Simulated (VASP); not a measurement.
Calculation: LDA (Ceperley-Alder, Perdew-Zunger), VASP's LDA PAW potentials (set 64) (plane waves; VASP).

Gaps are without spin-orbit coupling.

volume per atom: 32.86 Å³/atom
band gap (over mesh and band path): 0.66 eV
smallest direct gap (over mesh and band path): 0.66 eV

Task: Which relaxed crystal gives these values?
(A) AlGaSb2, R3m (160)
(B) SiC, F-43m (216)
(C) CdTe, F-43m (216)
(D) MgSe, Fm-3m (225)

Result: C, CdTe, F-43m (216)
